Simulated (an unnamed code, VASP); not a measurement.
# BAs: VASP beside the unnamed code

Aim: how closely do two programs agree when they are given the same cell, functional and k mesh? The cell is taken from a series of runs on this material, whose earlier steps may have relaxed, scaled, displaced or heated it; both programs get it as it stands.

Program: the unnamed code. Level of theory: plane waves, with VASP 6.6.1 beside it; HSE06. Results are calculated unless marked as measured.

### Step 1. Starting point

The cell holds 4 atoms: 2 B and 2 As. Its edges and angles: a = 3.372 Å, b = 3.372 Å, c = 30.500 Å, α = 90.0°, β = 90.0°, γ = 120.0°. Vacuum lies along c.

### Step 2. VASP: single point, HSE06

With cell and atoms fixed, the geometry can't cause a difference; cores, projectors, grids and the points listed under the comparison can.

Lines of VASP's logs that name or quote its potential files are left out.

The run reads the wave functions of an earlier VASP run, which isn't shown here.

The input, INCAR:

```
SYSTEM = BAs
PREC = Accurate
ENCUT = 420
EDIFF = 1E-06
NELM = 100
ISMEAR = 0
SIGMA = 0.01
LREAL = .FALSE.
ALGO = Normal
LHFCALC = .TRUE.
AEXX = 0.25
GGA = PE
HFSCREEN = 0.208
LASPH = .TRUE.
NBANDS = 14
PRECFOCK = Fast
LORBIT = 11
LWAVE = .FALSE.
LCHARG = .FALSE.
KPAR = 4
NCORE = 2
ISIF = 2
LDIPOL = .TRUE.
IDIPOL = 3
DIPOL = 0.5 0.5 0.5
LVHAR = .TRUE.
```

The input, POSCAR:

```
BAs
1.0
    3.3724150749      0.0000000000      0.0000000000
   -1.6862075375      2.9205971270      0.0000000000
    0.0000000000      0.0000000000     30.5000000000
B As
2 2
Direct
    0.3333333333      0.6666666667      0.4401952518
    0.3333333333      0.6666666667      0.5598047482
    0.6666666667      0.3333333333      0.4402614248
    0.0000000000      0.0000000000      0.5597385752
```

The input, KPOINTS:

```
Automatic mesh
0
Gamma
6 6 1
0 0 0
```

PAW data sets: B and As (PBE family, release 64).

Launch:

```sh
$ mpirun -np 8 vasp_std
```

Numbers of over 12 decimals in the logs are rounded to 6 here.

Log:

```text
[banner, memory and clock lines left out]
running    8 mpi-ranks, on    1 nodes
 distrk:  each k-point on    2 cores,    4 groups
 distr:  one band on    2 cores,    1 groups

 POSCAR found type information on POSCAR B As
 POSCAR found :  2 types and       4 ions
 LDA part: xc-table for (Slater+PW92), standard interpolation
 found WAVECAR, reading the header
 POSCAR, INCAR and KPOINTS ok, starting setup
 FFT: planning ... GRIDC
 FFT: planning ... GRID_SOFT
 FFT: planning ... GRID
 reading WAVECAR
 the WAVECAR file was read successfully
 initial charge from wavefunction
 entering main loop
       N       E                     dE             d eps       ncg     rms          rms(c)
DAV:   1    -0.246998591824E+02   -0.24700E+02   -0.84528E-01   238   0.705E+00    0.364E+00
DAV:   2    -0.247038520552E+02   -0.39929E-02   -0.25266E-02   232   0.940E-01    0.243E+00
DAV:   3    -0.247009291120E+02    0.29229E-02   -0.39480E-03   244   0.369E-01    0.146E+00
DAV:   4    -0.247004706524E+02    0.45846E-03   -0.11383E-03   256   0.193E-01    0.860E-01
DAV:   5    -0.247003035376E+02    0.16711E-03   -0.85549E-05   272   0.584E-02    0.500E-01
DAV:   6    -0.247002186116E+02    0.84926E-04   -0.39461E-05   256   0.356E-02    0.281E-01
DAV:   7    -0.247001962194E+02    0.22392E-04   -0.21881E-05   240   0.246E-02    0.155E-01
DAV:   8    -0.247001928468E+02    0.33726E-05   -0.45637E-06   232   0.121E-02    0.863E-02
DAV:   9    -0.247001947422E+02   -0.18955E-05   -0.11518E-06   178   0.694E-03    0.491E-02
DAV:  10    -0.247001982193E+02   -0.34771E-05   -0.83012E-07   170   0.595E-03    0.274E-02
DAV:  11    -0.247002018452E+02   -0.36259E-05   -0.36877E-07   170   0.386E-03    0.154E-02
DAV:  12    -0.247002054391E+02   -0.35939E-05   -0.25574E-07   170   0.295E-03    0.837E-03
DAV:  13    -0.247002083974E+02   -0.29582E-05   -0.16260E-07   176   0.220E-03    0.453E-03
DAV:  14    -0.247002111439E+02   -0.27465E-05   -0.13096E-07   170   0.177E-03    0.244E-03
DAV:  15    -0.247002133166E+02   -0.21727E-05   -0.93259E-08   176   0.137E-03    0.142E-03
DAV:  16    -0.247002152807E+02   -0.19641E-05   -0.73808E-08   170   0.112E-03    0.101E-03
DAV:  17    -0.247002169272E+02   -0.16465E-05   -0.58894E-08   176   0.927E-04    0.864E-04
DAV:  18    -0.247002183246E+02   -0.13974E-05   -0.46548E-08   170   0.778E-04    0.799E-04
DAV:  19    -0.247002195438E+02   -0.12192E-05   -0.39164E-08   176   0.682E-04    0.752E-04
DAV:  20    -0.247002204976E+02   -0.95379E-06   -0.30167E-08   170   0.584E-04
   1 F= -.24700220E+02 E0= -.24700220E+02  d E =-.113336E-15
```

OUTCAR, selected parts (step 2):

```text
ion  position               nearest neighbor table
   1  0.333  0.667  0.440-   3 1.95   3 1.95   3 1.95
   2  0.333  0.667  0.560-   4 1.95   4 1.95   4 1.95
   3  0.667  0.333  0.440-   1 1.95   1 1.95   1 1.95
   4  0.000  0.000  0.560-   2 1.95   2 1.95   2 1.95

  LATTYP: Found a hexagonal cell.
 ALAT       =     3.3724150749
 C/A-ratio  =     9.0439638427

 Subroutine GETGRP returns: Found 12 space group operations
 (whereof  6 operations were pure point group operations)

The static configuration has the point symmetry C_3v.
 The point group associated with its full space group is D_3d.

 Found      7 irreducible k-points:

   k-points           NKPTS =      7   k-points in BZ     NKDIM =     36   number of bands    NBANDS=     14

   dimension x,y,z NGX =    24 NGY =   24 NGZ =  210
   dimension x,y,z NGXF=    48 NGYF=   48 NGZF=  420

   ENCUT  =  420.0 eV  30.87 Ry    5.56 a.u.   5.64  5.64 50.97*2*pi/ulx,y,z

   NELECT =      16.0000    total number of electrons

 k-points in reciprocal lattice and weights: Automatic mesh
   0.00000000  0.00000000  0.00000000       0.028
   0.16666667 -0.00000000  0.00000000       0.167
   0.33333333  0.00000000  0.00000000       0.167
   0.50000000  0.00000000  0.00000000       0.083
   0.16666667  0.16666667  0.00000000       0.167
   0.33333333  0.16666667  0.00000000       0.333
   0.33333333  0.33333333  0.00000000       0.056

  exchange ACFDT corr.  =         0.00000000  see jH, gK, PRB 81, 115126

 dipolmoment           0.000000      0.000000     -0.000000 electrons x Angstroem

 average (electrostatic) potential at core
       1 -33.3359       2 -33.3359       3 -53.8651       4 -53.8651

 E-fermi :  -3.2987

 k-point     1 :       0.0000    0.0000    0.0000
  band No.  band energies     occupation
    ...
      4      -7.0297      2.00000
      5      -5.2069      2.00000
      6      -5.2069      2.00000
      7      -5.1623      2.00000
      8      -5.1623      2.00000
      9       0.9278      0.00000
     10       1.4694      0.00000
     11       1.4781      0.00000
     12       1.6494      0.00000
     13       2.0373      0.00000
    ...

 k-point     2 :       0.1667   -0.0000    0.0000
  band No.  band energies     occupation
    ...
      4      -7.3997      2.00000
      5      -7.2887      2.00000
      6      -6.5394      2.00000
      7      -5.9805      2.00000
      8      -5.8896      2.00000
      9       1.0486      0.00000
     10       1.3104      0.00000
     11       1.4347      0.00000
     12       2.0159      0.00000
     13       2.5226      0.00000
    ...

 k-point     3 :       0.3333    0.0000    0.0000
  band No.  band energies     occupation
    ...
      4     -10.6190      2.00000
      5      -7.0678      2.00000
      6      -6.9540      2.00000
      7      -6.5354      2.00000
      8      -5.2015      2.00000
      9       0.0717      0.00000
     10       0.1771      0.00000
     11       0.4929      0.00000
     12       1.1908      0.00000
     13       2.8387      0.00000
    ...

  Total       -0.5459444     -0.5459444      0.5049454      0.0000000      0.0000000      0.0000000
  in kB       -2.9116990     -2.9116990      2.6930381      0.0000000      0.0000000      0.0000000
  external PRESSURE =      -1.0434533 kB  Pullay stress =       0.0000000 kB

  energy-cutoff  :      420.00
  volume of cell :      300.41
      direct lattice vectors                 reciprocal lattice vectors
     3.372415075  0.000000000  0.000000000     0.296523405  0.171197868  0.000000000
    -1.686207538  2.920597127  0.000000000     0.000000000  0.342395735  0.000000000
     0.000000000  0.000000000 30.500000000     0.000000000  0.000000000  0.032786885

 POSITION                                       TOTAL-FORCE (eV/Angst)
 -----------------------------------------------------------------------------------
     -0.00000      1.94706     13.42596        -0.000000     -0.000000     -0.057795
     -0.00000      1.94706     17.07404         0.000000      0.000000      0.057795
      1.68621      0.97353     13.42797         0.000000      0.000000     -0.085986
      0.00000      0.00000     17.07203        -0.000000     -0.000000      0.085986
 -----------------------------------------------------------------------------------
    total drift:                               -0.000000      0.000000     -0.000000

  FREE ENERGIE OF THE ION-ELECTRON SYSTEM (eV)
  ---------------------------------------------------
  free  energy   TOTEN  =       -24.7002204976 eV

  energy  without entropy=      -24.7002204976  energy(sigma->0) =      -24.70022050

 vacuum level on the upper side and lower side of the slab         1.941         1.941

 total charge
# of ion       s       p       d       tot
------------------------------------------
    1        0.686   1.145   0.000   1.831
    2        0.686   1.145   0.000   1.831
    3        1.180   1.762   0.075   3.018
    4        1.180   1.762   0.075   3.018
--------------------------------------------------
tot          3.733   5.814   0.151   9.698

[... 3 further parts left out ...]
```

The k-mesh is coarse for exact exchange; levels may shift by about 0.1 eV on a finer one.

### Step 3. The unnamed code: single point, HSE06

The unnamed code runs on its PAW soft_1 files.

The same cell, functional and mesh now go to the unnamed code, which takes its cutoff from its data sets.

The input, input.yaml:

```yaml
crystal:
  lattice:
    - [3.3724150749, 0.0, 0.0]
    - [-1.6862075375, 2.920597127, 0.0]
    - [0.0, 0.0, 30.5]
  atoms:
    - { symbol: B, position: [0.3333333333, 0.6666666667, 0.4401952518] }
    - { symbol: As, position: [0.6666666667, 0.3333333333, 0.4402614248] }
    - { symbol: B, position: [0.3333333333, 0.6666666667, 0.5598047482] }
    - { symbol: As, position: [0.0, 0.0, 0.5597385752] }
  periodic: [true, true, false]
kpoints:
  mp_grid: { grid: [6, 6, 1] }
  band_path:
    path: [[0.0, 0.0, 0.0], [0.5, 0.0, 0.0], [0.3333333333, 0.3333333333, 0.0]]
    npoints: 1
hamiltonian:
  xc: hse06
  pseudopotentials: { kind: paw, paw: { folder: soft_1 } }
scf:
  occupations: { method: fixed }
  n_extra_bands: 5
output:
  eigenvalues: true
```

Launch:

```sh
$ dft run input.yaml --threads 4 --pin off --max-ram 17510MiB --backend cpu --events-out ev --progress --plain --runs-dir out
```

Log:

```text
scf.n_extra_bands = 5 over 18 filled bands (N_el = 36.0): the run solves 23 bands
Engine: dft, aarch64-unknown-linux-gnu
Pseudopotentials: kind: paw
Pseudopotential: B, paw, valence charge 3, recommended cutoff 420 eV (normal), soft_1/B.paw
Pseudopotential: As, paw, valence charge 15, recommended cutoff 420 eV (normal), soft_1/As.paw
Functional definition: HSE06
  parameter a = 0.25
  parameter omega = 0.11/bohr
  exchange = pbe_x - a*pbe_x_sr(omega) + a*exact_x_sr(omega)
  correlation = pbe_c
davidson cushion auto → on  (no smearing: the cushion is to keep the highest requested band from converging to the state above it; pin scf.eigensolver.cushion to override)
Crystal: 4 atoms, lattice volume = 300.409 Å³
Basis set: ecut = 420 eV, 5897 PW (Γ)
Bands: 23, of which v1, the nominal top of the filled ones, is band 18 counted from 1 (17 counted from 0)
Symmetry: 12 space group operations
Space group: P-3m1 (ITA 164), of the structure as read, at distance tolerance 6.7e-5 Å
k-points: 7 of 36
Non-local potential: B, projectors of the file, l = 0: 2, l = 1: 2, l = 2: 1
Non-local potential: As, projectors of the file, l = 0: 2, l = 1: 2, l = 2: 3, l = 3: 1
PAW form: soft (Blöchl's): semilocal exchange-correlation on the pseudo side does not see the compensation charge
PAW frozen core: B, regenerated for the run's functional, and the local potential with it (the file was generated under x = pbe(κ = 0.804, μ = 0.219515), c = pbe(β = 0.066725))
PAW frozen core: As, regenerated for the run's functional, and the local potential with it (the file was generated under x = pbe(κ = 0.804, μ = 0.219515), c = pbe(β = 0.066725))
PAW one-centre angular grid: B, 110 points (default); XC on 64 Gauss nodes
PAW one-centre angular grid: As, 590 points (default); XC on 64 Gauss nodes
Initial density: superposition of atomic densities (neutral atoms: chi_scale 0, normalization atom)
Initial wavefunctions: pseudopotential atomic-orbital guess
Functional: x = pbe(κ = 0.804, μ = 0.219515), c = pbe(β = 0.066725), warm-up for x = pbe(κ = 0.804, μ = 0.219515) + 0.25 (exact − pbe) at short range (hse, ω = 0.207870 Å⁻¹), c = pbe(β = 0.066725); HSE06 as pw.x's `hse` composes it (authors' and Libxc's form: `xc: wpbeh`)
iter 1 solved again at ethr=1.18e-2 eV; its pass at ethr=1.00e-1 eV (dr2=4.24e0 eV) is discarded
SCF iter   1: F=—  HF=-10023.880577 eV  |F-HF|=—  |Δ(HF+E_count)|=         —  Δρ=3.25e-2  dr2=4.34e0  ethr=1.18e-2  ⟨swp⟩=4.6  Hψ=936  notcnv=0
preconditioner: auto → none  [insulator: Δε(μ)=0.001 eV  Ē_g=10.398 eV  n_scr=18 (ndim 8)  ℏωp=8.6 eV  f_vac=0.729]
SCF iter   2: F=—  HF=-10022.801292 eV  |F-HF|=—  |Δ(HF+E_count)|=    1.08e0  Δρ=1.49e-2  dr2=7.18e-1  ethr=1.18e-2  ⟨swp⟩=5.1  Hψ=441  notcnv=0  defer=3
SCF iter   3: F=—  HF=-10022.633136 eV  |F-HF|=—  |Δ(HF+E_count)|=   1.68e-1  Δρ=6.26e-3  dr2=7.35e-2  ethr=1.99e-3  ⟨swp⟩=4.0  Hψ=414  notcnv=0  defer=2
iter 4 solved again at ethr=1.90e-5 eV; its pass at ethr=2.04e-4 eV (dr2=6.82e-3 eV) is discarded
SCF iter   4: F=—  HF=-10022.630911 eV  |F-HF|=—  |Δ(HF+E_count)|=   2.23e-3  Δρ=1.19e-3  dr2=7.10e-3  ethr=1.90e-5  ⟨swp⟩=5.7  Hψ=854  notcnv=0  defer=3
SCF iter   5: F=—  HF=-10022.630508 eV  |F-HF|=—  |Δ(HF+E_count)|=   4.03e-4  Δρ=5.36e-4  dr2=3.90e-3  ethr=1.90e-5  ⟨swp⟩=4.6  Hψ=470  notcnv=0  defer=1
SCF iter   6: F=—  HF=-10022.629625 eV  |F-HF|=—  |Δ(HF+E_count)|=   8.83e-4  Δρ=1.94e-4  dr2=7.29e-5  ethr=1.08e-5  ⟨swp⟩=3.7  Hψ=424  notcnv=0  defer=1
SCF iter   7: F=—  HF=-10022.629654 eV  |F-HF|=—  |Δ(HF+E_count)|=   2.91e-5  Δρ=5.16e-5  dr2=7.99e-6  ethr=2.03e-7  ⟨swp⟩=5.1  Hψ=577  notcnv=0  defer=2
SCF iter   8: F=-10022.629654 eV  HF=-10022.629654 eV  |F-HF|=8.22e-8  |Δ(HF+E_count)|=   1.07e-7  Δρ=1.22e-5  dr2=2.77e-7  ethr=2.22e-8  ⟨swp⟩=3.6  Hψ=429  notcnv=0  defer=2
SCF 1 stopped early in 8 iterations: F = -10022.629654 eV  dr2 = 2.77e-7
  greatest PAW one-centre occupation: 0.999 electrons in one spin orbital (limit 2), on the As atom at site 3 (counted from 0), in its partial waves of l = 2
Initial density: handed on by an earlier stage of this run
Initial wavefunctions: those handed on with the density
Functional: x = pbe(κ = 0.804, μ = 0.219515) + 0.25 (exact − pbe) at short range (hse, ω = 0.207870 Å⁻¹), c = pbe(β = 0.066725); HSE06 as pw.x's `hse` composes it (authors' and Libxc's form: `xc: wpbeh`)
Exchange kernel: α = 0.2500, screened, ω = 0.2079 Å⁻¹, Wigner–Seitz truncation, v(0) = 1045.5928 eV·Å³, q-mesh 6×6×1, nearest image of the exchange supercell L = 20.23 Å, pair-density grid 18×18×135, without the augmentation charges, whose exchange is taken in its separable form by FFT convolution over the k-point mesh (sized by the pseudopotential files, 20×20×216 at the most), smooth part of the exact exchange by density-matrix convolution
Frozen-core exchange: fock
[...]
preconditioner: auto → none  [insulator: Δε(μ)=0.668 eV  Ē_g=11.502 eV  n_scr=18 (ndim 8)  ℏωp=8.6 eV  f_vac=0.739]
SCF iter   2: F=—  HF=-10025.184440 eV  |F-HF|=—  |Δ(HF+E_count)|=   1.97e-2  Δρ=1.24e-3  dr2=5.49e-3  ethr=7.69e-9  ⟨swp⟩=8.9  Hψ=976  notcnv=0  defer=9
SCF iter   3: F=—  HF=-10025.184130 eV  |F-HF|=—  |Δ(HF+E_count)|=   3.10e-4  Δρ=4.28e-4  dr2=3.44e-3  ethr=7.69e-9  ⟨swp⟩=9.9  Hψ=967  notcnv=0  defer=4
SCF iter   4: F=—  HF=-10025.193097 eV  |F-HF|=—  |Δ(HF+E_count)|=   8.97e-3  Δρ=4.60e-4  dr2=6.42e-4  ethr=7.69e-9  ⟨swp⟩=8.4  Hψ=943  notcnv=0  defer=13
SCF iter   5: F=—  HF=-10025.192874 eV  |F-HF|=—  |Δ(HF+E_count)|=   2.23e-4  Δρ=9.72e-5  dr2=6.41e-5  ethr=7.69e-9  ⟨swp⟩=6.0  Hψ=736  notcnv=0
SCF iter   6: F=—  HF=-10025.193146 eV  |F-HF|=—  |Δ(HF+E_count)|=   2.73e-4  Δρ=6.90e-5  dr2=4.01e-5  ethr=7.69e-9  ⟨swp⟩=6.1  Hψ=698  notcnv=0  defer=7
SCF iter   7: F=-10025.193136 eV  HF=-10025.193136 eV  |F-HF|=2.07e-7  |Δ(HF+E_count)|=   1.01e-5  Δρ=1.17e-5  dr2=2.90e-6  ethr=7.69e-9  ⟨swp⟩=5.4  Hψ=573  notcnv=0
SCF 2 stopped early in 7 iterations: F = -10025.193136 eV  dr2 = 2.90e-6
hybrid outer 1: dexx = +1.164e-2 eV, tail = 7.00e-5 eV
Exchange kernel: α = 0.2500, screened, ω = 0.2079 Å⁻¹, Wigner–Seitz truncation, v(0) = 1045.5928 eV·Å³, q-mesh 6×6×1, nearest image of the exchange supercell L = 20.23 Å, pair-density grid 18×18×135, without the augmentation charges, whose exchange is taken in its separable form by FFT convolution over the k-point mesh (sized by the pseudopotential files, 20×20×216 at the most), smooth part of the exact exchange by density-matrix convolution
Frozen-core exchange: fock
SCF iter   1: F=—  HF=-10025.193615 eV  |F-HF|=—  |Δ(HF+E_count)|=         —  Δρ=2.70e-5  dr2=1.29e-6  ethr=9.72e-7  ⟨swp⟩=4.0  Hψ=385  notcnv=0
preconditioner: auto → none  [insulator: Δε(μ)=0.634 eV  Ē_g=11.519 eV  n_scr=18 (ndim 8)  ℏωp=8.6 eV  f_vac=0.739]
SCF iter   2: F=—  HF=-10025.193616 eV  |F-HF|=—  |Δ(HF+E_count)|=   1.76e-6  Δρ=1.22e-5  dr2=4.35e-7  ethr=3.06e-9  ⟨swp⟩=5.0  Hψ=671  notcnv=0
SCF iter   3: F=—  HF=-10025.193616 eV  |F-HF|=—  |Δ(HF+E_count)|=   6.68e-8  Δρ=3.98e-6  dr2=2.11e-7  ethr=6.82e-10  ⟨swp⟩=4.1  Hψ=534  notcnv=0
SCF iter   4: F=-10025.193617 eV  HF=-10025.193617 eV  |F-HF|=4.26e-8  |Δ(HF+E_count)|=   1.05e-6  Δρ=4.64e-6  dr2=7.97e-8  ethr=8.72e-11  ⟨swp⟩=5.9  Hψ=646  notcnv=0  defer=10
SCF 3 converged in 4 iterations: F = -10025.193617 eV  dr2 = 7.97e-8
hybrid outer 2: dexx = +1.474e-6 eV, tail = 2.02e-7 eV, Δε = 3.07e-3 eV (about 2.70e-4 eV left of the loop's levels)
NSCF: frozen V_eff on 3 k-points
hybrid SCF converged: 2 outer / 11 inner (+8 warm-up), last move |dexx| = 1.47e-6 eV, tail = 2.02e-7 eV
Stability not checked: this state was not tested for a lower state beside it, because the functional holds exact exchange (a hybrid, or Hartree-Fock), whose exchange loop this test does not read (fock_operator; see scf.lower_state_search)
Free energy (F): -10025.193618 eV
Frozen-core exchange: fock
Harris-Foulkes:  -10025.193618 eV  (|F-HF|=4.26e-8)
Internal energy: -10025.193618 eV  (E = F + TS)
E sigma→0 (E₀):  -10025.193618 eV
Fermi energy:    -5.311426 eV
--- Per-component energies (eV) ---
  E_band       = -1080.139702
  E_kinetic    = 287.228271
  E_local      = -69724.902579  (includes V_loc(G=0)·N_el)
  E_nonlocal   = -771.658174
  E_hartree    = 34837.024864
  E_xc         = -165.719305
  E_vxc        = -178.435534  (∫ρ·V_xc dr)
  E_exx        = -132.651645  (= α·E_x^exact, valence–valence)
  E_paw        = -4088.790186  (= ΣΔE_a)
  E_vpaw       = -101.117186  (= ΣTr[D̂ρ^β])
  E_aug_tail   = 0.000000  (compensation charges beyond the density's cutoff)
  E_ewald      = 29735.820722
  E_core_change = -1.545586  (= ΣΔE_core)
  E_smearing   = -0.000000  (= −TS)
  E_closure    = 0.000000  (closes the sum)
  Σ components = -10025.193618   (vs F -10025.193618, Δ=7.28e-12)
--- Band table (eV; the first three rows and the last of 7) ---
  k-point 0: bands = [... 14 lower, -7.1651, -7.1651, -7.1204, -7.1204, -1.0511, -0.5062, -0.4898, -0.3239, ... 1 higher]
  k-point 1: bands = [... 14 lower, -9.2483, -8.5022, -7.9407, -7.8496, -0.9023, -0.6381, -0.5451, 0.0142, ... 1 higher]
  k-point 2: bands = [... 14 lower, -9.0310, -8.9169, -8.5001, -7.1626, -1.8823, -1.7802, -1.4596, -0.7617, ... 1 higher]
  k-point 6: bands = [... 14 lower, -12.0219, -12.0219, -5.3114, -5.3114, -4.6766, -3.4634, 1.6116, 1.6116, ... 1 higher]
  the weakly bound empty levels are not read free of the cell's end (exact_exchange)
```

It took 55 s on 4 threads of Arm Neoverse V1, shared host; peak memory 3.8 GiB.

In the SCF lines HF is the Harris–Foulkes energy and dr2 the Hartree energy of the density residual, in eV; the loop may stop once dr2 is under the threshold and the program's other checks hold. Hψ counts applications of the Hamiltonian.

### Step 4. Side by side

Known differences besides the potentials themselves: exact exchange at q = 0 is treated differently, which shows on coarse meshes; VASP keeps PBE cores, the unnamed code makes them for the functional; fixed occupations in the unnamed code, narrow Gaussian smearing in VASP; the unnamed code cuts the interaction across the vacuum, VASP repeats the sheet with a dipole correction (LDIPOL); the data sets hold 36 valence electrons in the unnamed code (on its PAW soft_1 files) and 16 in VASP; VASP takes a coarser grid for exact exchange (PRECFOCK = Fast). Total energies have different zeros and are not compared.

Both answers:

```tsv
quantity	unnamed code	VASP	difference
gap on the k mesh (eV)	0.635	0.639	-0.004
```

A gap on the mesh is an upper bound, since the band edges may lie between its points. Where the cell holds vacuum, a pressure given here is an average over it and none of the material.

### Step 5. Results

| Quantity | Value |
| --- | --- |
| difference in gap on the k mesh (single point, HSE06) | -0.0041 eV |

In words: The difference in gap on the k mesh is -0.0041 eV (single point, HSE06), within the 0.08 eV picked in this series as the mark of a large difference. The data sets hold unlike numbers of valence electrons (36 in the unnamed code and 16 in VASP), so part of the differences may come from the potentials. Such differences can come from data sets, numerical settings and the points named under the comparisons, not from the functional's error against experiment.

[Lines on the potential files, build, host, timing and source positions are cut from VASP's logs without a mark.]

[Logs are printed without paths, hosts, clocks, repeated set-up lines and the standing remarks that a program may print on its own settings, such as how far it seeks lower states.]

[Hosts, paths, dates, database ids (printed as entryN), source tags and the programs' standing remarks are cut or masked in the printed files.]

[VASP runs that did not converge can be left out without a line of their own.]
